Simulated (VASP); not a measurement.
Band gaps of KZnF3 (cubic perovskite) from VASP (PAW), without and with spin-orbit coupling. The cell is held fixed at a = 4.05 Å, not relaxed; 0.00 means no gap at that level.

The cell of the r2SCAN run:

KZnF₃ is modelled in the cubic space group Pm-3m (No. 221), the cubic perovskite structure, Pearson symbol cP5. Conventional cell: a = 4.050 Å, b = 4.050 Å, c = 4.050 Å, α = 90.00°, β = 90.00°, γ = 90.00°. K on 1a is surrounded by 12 F at 2.864 Å (cuboctahedral). Zn on 1b is surrounded by 6 F at 2.025 Å (octahedral). F on 3c is coordinated by 2 Zn at 2.025 Å and 4 K at 2.864 Å (octahedral). (Neighbours: up to the widest gap in distance over summed covalent radii, below 1.35, at either atom; cation-cation and far metal-metal contacts left out.)

```tsv
level	gap without SOC (eV)	gap with SOC (eV)	shift (eV)
r2SCAN	4.58	(withheld)	(withheld)
```

Question: Complete the blanks.

Answer: 
- r2SCAN, gap with SOC (eV): 4.57
- r2SCAN, shift (eV): -0.01

Only levels that ran to the end are used. Left out are those held back, those with too coarse a band path, GW runs whose mesh misses a band edge, hybrids' fits of cells that aren't cubic and levels without matching references; a question may draw on a part of the rest.

The compound is KZnF3 in the cubic perovskite structure. The cell was not relaxed at this level.
